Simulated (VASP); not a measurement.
A periodic (110) film of GaN (zinc blende) under uniaxial in-plane strain along [001], the other in-plane axis held fixed, normal axis and ions relaxed with PBEsol. Gaps from PBEsol in VASP (PAW), over mesh and path in the film cell's folded zone.

```tsv
strain (%)	gap (eV)
-1	1.733
+1	1.658
```

**Question.** Take the line through the two rows and predict the gap at +2 %.

**Answer.** The slope is -0.038 eV per cent, which gives 1.696 + (-0.038)(+2) = 1.62 eV. The run gave 1.58 eV, -0.04 eV from the line. The line spans zero strain, where the valence band top is degenerate; strain of either sign splits it, so the gap has a kink there and this slope isn't that of the tensile side.

Runs of the series that failed, ran out of time, didn't relax or are held back are left out.

The compound is GaN in the zinc blende structure, a metastable form; wurtzite is the usual one.
